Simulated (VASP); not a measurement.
Level of theory: PBE GGA, VASP's PBE PAW potentials (set 64) (plane waves; VASP 6.6.1).

VASP input:

**INCAR**
```
# general
SYSTEM   =  Cu
PREC     =  Accurate
ENCUT    =  300   # plane-wave cut-off (eV)
LREAL    =  .False.
LASPH    =  .True.   # aspherical one-centre terms

# electronic loop
EDIFF    =  1E-6   # SCF stop (eV)
NELM     =  100
ALGO     =  Normal   # blocked Davidson
LMAXMIX  =  4   # l cut-off of mixed one-centre charges

# smearing
ISMEAR   =  -1
SIGMA    =  0.1   # width (eV)

# functional
GGA      =  PE   # PBE

# ions
IBRION   =  2
NSW      =  50
ISIF     =  3   # ions, shape and volume
EDIFFG   =  -0.01   # ionic stop

# output
LWAVE    =  .False.
LCHARG   =  .False.
```

File KPOINTS:
```
Regular mesh
0
G
5 5 7
0 0 0
```

### POSCAR
```
Cu
1.0
  4.0477140000   0.0000000000   0.0000000000
 -2.0238570000   3.5054230000   0.0000000000
  0.0000000000   0.0000000000   2.4618850000
Cu
3
Cartesian
 -0.0067212291   0.0056682690  -0.0074595116
  0.0168728958   2.3332200651   1.2560734221
  2.0137053333   1.1665346659   1.2132735514
```

POTCAR, in this order: Cu (PBE.64 set). Program: vasp_std.

The run wrote:

File OSZICAR:
```
...
DAV:   6    -0.110906959292E+02   -0.12301E-04   -0.14360E-04  5124   0.148E-01    0.150E-02
DAV:   7    -0.110906993101E+02   -0.33809E-05   -0.12215E-05  4968   0.258E-01    0.924E-03
DAV:   8    -0.110906978504E+02    0.14596E-05   -0.30096E-06  2972   0.139E-01    0.268E-03
DAV:   9    -0.110906976745E+02    0.17588E-06   -0.63806E-07  2184   0.548E-02
  39 F= -.11090698E+02 E0= -.11074043E+02  d E =-.233343E-02
       N       E                     dE             d eps       ncg     rms          rms(c)
DAV:   1    -0.110984822002E+02   -0.77843E-02   -0.19392E+00  3960   0.118E+01    0.787E-01
DAV:   2    -0.110950733023E+02    0.34089E-02   -0.82585E-02  4748   0.541E+00    0.387E-01
DAV:   3    -0.110924734578E+02    0.25998E-02   -0.11732E-02  3952   0.235E+00    0.225E-01
DAV:   4    -0.110916167900E+02    0.85667E-03   -0.13044E-03  6004   0.128E+00    0.486E-02
DAV:   5    -0.110915914520E+02    0.25338E-04   -0.23395E-04  4924   0.112E+00    0.176E-02
DAV:   6    -0.110915897022E+02    0.17498E-05   -0.36440E-05  5652   0.293E-01    0.762E-03
DAV:   7    -0.110915892169E+02    0.48534E-06   -0.22814E-06  2964   0.645E-02
  40 F= -.11091589E+02 E0= -.11074954E+02  d E =-.322497E-02
       N       E                     dE             d eps       ncg     rms          rms(c)
DAV:   1    -0.110970869386E+02   -0.54972E-02   -0.25677E-01  5360   0.635E+00    0.579E-01
DAV:   2    -0.110939712603E+02    0.31157E-02   -0.41350E-02  3832   0.445E+00    0.252E-01
DAV:   3    -0.110923721442E+02    0.15991E-02   -0.76700E-03  3856   0.196E+00    0.996E-02
DAV:   4    -0.110922047154E+02    0.16743E-03   -0.20360E-04  5860   0.569E-01    0.246E-02
DAV:   5    -0.110921963231E+02    0.83923E-05   -0.32133E-05  5008   0.406E-01    0.606E-03
DAV:   6    -0.110921960661E+02    0.25696E-06   -0.60477E-06  3832   0.434E-02
  41 F= -.11092196E+02 E0= -.11075516E+02  d E =-.606849E-03
       N       E                     dE             d eps       ncg     rms          rms(c)
DAV:   1    -0.110940808562E+02   -0.18845E-02   -0.90162E-02  5360   0.378E+00    0.342E-01
DAV:   2    -0.110929875278E+02    0.10933E-02   -0.14356E-02  3832   0.262E+00    0.148E-01
DAV:   3    -0.110924332034E+02    0.55432E-03   -0.26598E-03  3876   0.115E+00    0.592E-02
DAV:   4    -0.110923724780E+02    0.60725E-04   -0.62875E-05  5984   0.251E-01    0.989E-03
DAV:   5    -0.110923712233E+02    0.12547E-05   -0.67422E-06  4304   0.174E-01    0.330E-03
DAV:   6    -0.110923709822E+02    0.24111E-06   -0.13258E-06  2324   0.208E-02
  42 F= -.11092371E+02 E0= -.11075665E+02  d E =-.781765E-03
       N       E                     dE             d eps       ncg     rms          rms(c)
DAV:   1    -0.110991945359E+02   -0.68233E-02   -0.35930E-01  5356   0.752E+00    0.686E-01
DAV:   2    -0.110947955067E+02    0.43990E-02   -0.57895E-02  3812   0.528E+00    0.298E-01
DAV:   3    -0.110925647867E+02    0.22307E-02   -0.10679E-02  3872   0.233E+00    0.118E-01
DAV:   4    -0.110923406461E+02    0.22414E-03   -0.34076E-04  5660   0.874E-01    0.391E-02
DAV:   5    -0.110923184539E+02    0.22192E-04   -0.69649E-05  4792   0.626E-01    0.814E-03
DAV:   6    -0.110923185655E+02   -0.11161E-06   -0.15710E-05  5440   0.836E-02    0.405E-03
DAV:   7    -0.110923178131E+02    0.75242E-06   -0.11836E-06  2396   0.853E-02
  43 F= -.11092318E+02 E0= -.11075568E+02  d E =-.728596E-03
       N       E                     dE             d eps       ncg     rms          rms(c)
DAV:   1    -0.110954575895E+02   -0.31390E-02   -0.16185E-01  5360   0.514E+00    0.454E-01
DAV:   2    -0.110934778209E+02    0.19798E-02   -0.25042E-02  3804   0.347E+00    0.195E-01
DAV:   3    -0.110925237014E+02    0.95412E-03   -0.46057E-03  3848   0.154E+00    0.791E-02
DAV:   4    -0.110924271158E+02    0.96586E-04   -0.18362E-04  5228   0.727E-01    0.327E-02
DAV:   5    -0.110924111982E+02    0.15918E-04   -0.46095E-05  4744   0.509E-01    0.606E-03
DAV:   6    -0.110924120313E+02   -0.83311E-06   -0.98448E-06  4900   0.809E-02
  44 F= -.11092412E+02 E0= -.11075690E+02  d E =-.822814E-03
       N       E                     dE             d eps       ncg     rms          rms(c)
DAV:   1    -0.110925506703E+02   -0.13947E-03   -0.74344E-03  5356   0.109E+00    0.974E-02
DAV:   2    -0.110924622093E+02    0.88461E-04   -0.11649E-03  3816   0.763E-01    0.422E-02
DAV:   3    -0.110924171157E+02    0.45094E-04   -0.21086E-04  3884   0.379E-01    0.167E-02
DAV:   4    -0.110924151004E+02    0.20152E-05   -0.19826E-05  4012   0.268E-01    0.130E-02
DAV:   5    -0.110924125624E+02    0.25381E-05   -0.41662E-06  3124   0.150E-01    0.251E-03
DAV:   6    -0.110924124958E+02    0.66591E-07   -0.10919E-06  2076   0.292E-02
  45 F= -.11092412E+02 E0= -.11075685E+02  d E =-.823279E-03
       N       E                     dE             d eps       ncg     rms          rms(c)
DAV:   1    -0.110928550888E+02   -0.44253E-03   -0.24240E-02  4732   0.149E+00    0.131E-01
DAV:   2    -0.110926753516E+02    0.17974E-03   -0.13671E-03  4000   0.804E-01    0.690E-02
DAV:   3    -0.110926001326E+02    0.75219E-04   -0.27825E-04  4028   0.375E-01    0.418E-02
DAV:   4    -0.110925695930E+02    0.30540E-04   -0.50324E-05  6052   0.268E-01    0.102E-02
DAV:   5    -0.110925683153E+02    0.12777E-05   -0.64475E-06  4028   0.169E-01    0.296E-03
DAV:   6    -0.110925684518E+02   -0.13650E-06   -0.14168E-06  2168   0.203E-02
  46 F= -.11092568E+02 E0= -.11075853E+02  d E =-.155956E-03
       N       E                     dE             d eps       ncg     rms          rms(c)
DAV:   1    -0.110936111546E+02   -0.10428E-02   -0.78275E-02  4768   0.267E+00    0.235E-01
DAV:   2    -0.110930305432E+02    0.58061E-03   -0.43758E-03  3996   0.144E+00    0.124E-01
DAV:   3    -0.110927875517E+02    0.24299E-03   -0.89622E-04  4040   0.648E-01    0.751E-02
DAV:   4    -0.110926847758E+02    0.10278E-03   -0.14094E-04  6084   0.288E-01    0.871E-03
DAV:   5    -0.110926851336E+02   -0.35777E-06   -0.12907E-05  5332   0.151E-01    0.472E-03
DAV:   6    -0.110926852061E+02   -0.72520E-07   -0.81379E-07  2424   0.421E-02
  47 F= -.11092685E+02 E0= -.11075997E+02  d E =-.272710E-03
       N       E                     dE             d eps       ncg     rms          rms(c)
DAV:   1    -0.110926892905E+02   -0.41569E-05   -0.29142E-04  4580   0.161E-01    0.142E-02
DAV:   2    -0.110926870370E+02    0.22535E-05   -0.15024E-05  3900   0.919E-02    0.753E-03
DAV:   3    -0.110926861905E+02    0.84643E-06   -0.28033E-06  2720   0.669E-02
  48 F= -.11092686E+02 E0= -.11076001E+02  d E =-.273695E-03
       N       E                     dE             d eps       ncg     rms          rms(c)
DAV:   1    -0.110927008035E+02   -0.13767E-04   -0.11831E-03  5184   0.340E-01    0.308E-02
DAV:   2    -0.110926895671E+02    0.11236E-04   -0.63393E-05  4220   0.245E-01    0.166E-02
DAV:   3    -0.110926861925E+02    0.33746E-05   -0.18910E-05  4064   0.242E-01    0.111E-02
DAV:   4    -0.110926847421E+02    0.14504E-05   -0.67373E-06  3920   0.194E-01    0.683E-03
DAV:   5    -0.110926839268E+02    0.81528E-06   -0.14888E-06  2072   0.781E-02
  49 F= -.11092684E+02 E0= -.11076003E+02  d E =-.271431E-03
       N       E                     dE             d eps       ncg     rms          rms(c)
DAV:   1    -0.110932933937E+02   -0.60865E-03   -0.15118E-02  4416   0.207E+00    0.204E-01
DAV:   2    -0.110929216884E+02    0.37171E-03   -0.55320E-03  3808   0.160E+00    0.872E-02
DAV:   3    -0.110927197971E+02    0.20189E-03   -0.96204E-04  3828   0.690E-01    0.309E-02
DAV:   4    -0.110927024007E+02    0.17396E-04   -0.16503E-05  5656   0.123E-01    0.523E-03
DAV:   5    -0.110927021177E+02    0.28301E-06   -0.16043E-06  2420   0.101E-01
  50 F= -.11092702E+02 E0= -.11076028E+02  d E =-.181909E-04
```

File OUTCAR:
```
------------------------ aborting loop because EDIFF is reached ----------------------------------------
  FORCE on cell =-STRESS in cart. coord.  units (eV):
  Direction    XX          YY          ZZ          XY          YZ          ZX
  --------------------------------------------------------------------------------------
  Total        0.0114887     -0.0191243      0.0049859      0.0180080      0.0012906      0.0051062
  in kB        0.5200224     -0.8656375      0.2256819      0.8151102      0.0584158      0.2311237
  external PRESSURE =      -0.0399777 kB  Pullay stress =       0.0000000 kB
  volume of cell :       35.40
      direct lattice vectors                 reciprocal lattice vectors
     4.058215719 -0.003014045  0.001175000     0.246519414  0.142225741 -0.000243331
    -2.031675848  3.521499093  0.001145558     0.000211056  0.284091806 -0.000209824
     0.001390587  0.001829092  2.477900921    -0.000116995 -0.000198781  0.403567599
 POSITION                                       TOTAL-FORCE (eV/Angst)
 -----------------------------------------------------------------------------------
     -2.03112      3.52070      0.00373        -0.005506      0.007857     -0.005543
     -0.00137      2.34821      1.65444         0.005823     -0.003129     -0.007265
      2.02875      1.17291      0.82320        -0.000317     -0.004727      0.012808
 -----------------------------------------------------------------------------------
    total drift:                                0.000163     -0.000231      0.001346
  FREE ENERGIE OF THE ION-ELECTRON SYSTEM (eV)
  ---------------------------------------------------
  free  energy   TOTEN  =       -11.0927021177 eV

  energy  without entropy=      -11.0593530428  energy(sigma->0) =      -11.07602758
```
(Selected blocks of OUTCAR.)

### CONTCAR
```
Cu
   1.00000000000000
     4.0582157193863475   -0.0030140454396910    0.0011749997326514
    -2.0316758476187782    3.5214990925026668    0.0011455581136698
     0.0013905873421461    0.0018290917632141    2.4779009211547951
  Cu
     3
Direct
     0.0000217486578612    0.9997718069667676    0.0010418259977188
     0.3332357111872919    0.6667597780413558    0.6672124650807919
     0.6667425401548467    0.3334684149918761    0.3317467089214873
```

stdout:
```
...
DAV:   1    -0.110936111546E+02   -0.10428E-02   -0.78275E-02  4768   0.267E+00    0.235E-01
DAV:   2    -0.110930305432E+02    0.58061E-03   -0.43758E-03  3996   0.144E+00    0.124E-01
DAV:   3    -0.110927875517E+02    0.24299E-03   -0.89622E-04  4040   0.648E-01    0.751E-02
DAV:   4    -0.110926847758E+02    0.10278E-03   -0.14094E-04  6084   0.288E-01    0.871E-03
DAV:   5    -0.110926851336E+02   -0.35777E-06   -0.12907E-05  5332   0.151E-01    0.472E-03
DAV:   6    -0.110926852061E+02   -0.72520E-07   -0.81379E-07  2424   0.421E-02
  47 F= -.11092685E+02 E0= -.11075997E+02  d E =-.272710E-03
 curvature:  -0.89 expect dE=-0.606E-04 dE for cont linesearch -0.359E-06
 ZBRENT: extrapolating
 opt :   1.3055  next Energy=   -11.092686 (dE=-0.273E-03)
 bond charge predicted
       N       E                     dE             d eps       ncg     rms          rms(c)
DAV:   1    -0.110926892905E+02   -0.41569E-05   -0.29142E-04  4580   0.161E-01    0.142E-02
DAV:   2    -0.110926870370E+02    0.22535E-05   -0.15024E-05  3900   0.919E-02    0.753E-03
DAV:   3    -0.110926861905E+02    0.84643E-06   -0.28033E-06  2720   0.669E-02
  48 F= -.11092686E+02 E0= -.11076001E+02  d E =-.273695E-03
 curvature:  -0.94 expect dE=-0.423E-04 dE for cont linesearch -0.263E-05
 ZBRENT: increasing intervall
 opt :   1.4045  next Energy=   -11.092693 (dE=-0.280E-03)
 bond charge predicted
       N       E                     dE             d eps       ncg     rms          rms(c)
DAV:   1    -0.110927008035E+02   -0.13767E-04   -0.11831E-03  5184   0.340E-01    0.308E-02
DAV:   2    -0.110926895671E+02    0.11236E-04   -0.63393E-05  4220   0.245E-01    0.166E-02
DAV:   3    -0.110926861925E+02    0.33746E-05   -0.18910E-05  4064   0.242E-01    0.111E-02
DAV:   4    -0.110926847421E+02    0.14504E-05   -0.67373E-06  3920   0.194E-01    0.683E-03
DAV:   5    -0.110926839268E+02    0.81528E-06   -0.14888E-06  2072   0.781E-02
  49 F= -.11092684E+02 E0= -.11076003E+02  d E =-.271431E-03
 curvature:  -2.33 expect dE=-0.228E-03 dE for cont linesearch -0.239E-06
 trial: gam= 0.12287 g(F)=  0.346E-04 g(S)=  0.635E-04 ort = 0.777E-05 (trialstep = 0.640E+00)
 search vector abs. value=  0.109E-03
 bond charge predicted
       N       E                     dE             d eps       ncg     rms          rms(c)
DAV:   1    -0.110932933937E+02   -0.60865E-03   -0.15118E-02  4416   0.207E+00    0.204E-01
DAV:   2    -0.110929216884E+02    0.37171E-03   -0.55320E-03  3808   0.160E+00    0.872E-02
DAV:   3    -0.110927197971E+02    0.20189E-03   -0.96204E-04  3828   0.690E-01    0.309E-02
DAV:   4    -0.110927024007E+02    0.17396E-04   -0.16503E-05  5656   0.123E-01    0.523E-03
DAV:   5    -0.110927021177E+02    0.28301E-06   -0.16043E-06  2420   0.101E-01
  50 F= -.11092702E+02 E0= -.11076028E+02  d E =-.181909E-04
 trial-energy change:   -0.000018  1 .order   -0.000046   -0.000063   -0.000029
 step:   1.1843(harm=  1.1843)  dis= 0.00109  next Energy=   -11.092743 (dE=-0.586E-04)
```

Convergence was not reached.

The run did not end as a converged relaxation. At this cut-off the stress carries a Pulay error, which pulls relaxed volumes low.

The structure was generated: Cu was put into an ordered model structure, which need not be its known phase. In the starting cell atoms are displaced from their ideal sites. This run relaxes it. The run is one of a series of settings (EDIFFG = -0.01, IBRION = 2, ISIF = 3, NSW = 50 against the base run), some of them coarse on purpose.
